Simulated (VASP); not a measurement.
Here is the system:

```cif
data_Pd
_chemical_formula_sum 'Pd1'
_space_group_name_H-M_alt 'P 1'
_space_group_IT_number 1
_cell_length_a 2.78469
_cell_length_b 2.78469
_cell_length_c 2.78469
_cell_angle_alpha 60.000
_cell_angle_beta 60.000
_cell_angle_gamma 60.000
loop_
_space_group_symop_operation_xyz
  'x, y, z'
loop_
_atom_site_label
_atom_site_type_symbol
_atom_site_fract_x
_atom_site_fract_y
_atom_site_fract_z
_atom_site_occupancy
Pd1 Pd 0.00000 0.00000 0.00000 1
```

These are PBE GGA, VASP's PBE PAW potentials (set 64) (plane waves; VASP) values and carry that method's errors. Numerical set-up: 480 eV cut-off, 14×14×14 Γ-centred mesh, first-order Methfessel-Paxton smearing of 0.10 eV, potentials Pd.

Each relaxation starts from this cell, which is not the zero-pressure one: in this set-up it is already under 0.54 GPa, so the volume changes are smaller than those from zero pressure. The runs are without spin polarisation, and other phases were not tried. The cell above is the primitive one; relaxed cells are given as conventional cubic cells.

Problem. The cell is relaxed at 1 GPa. What happens?

Solution. The volume per atom goes from 15.27 to 15.23 Å³ (-0.3 %), and the cell becomes a = b = c = 3.9345 Å, α = β = γ = 90.00°, space group Fm-3m.

Problem. The cell is relaxed at 20 GPa. What happens?

Solution. The volume per atom goes from 15.27 to 13.96 Å³ (-8.6 %), and the cell becomes a = 3.8222 Å, b = 3.8222 Å, c = 3.8222 Å, α = 90.00°, β = 90.00°, γ = 90.00°, space group Fm-3m.

Failed runs are left out, and for metals the shear rows, which the mesh's noise covers.

The compound is Pd in the fcc structure.
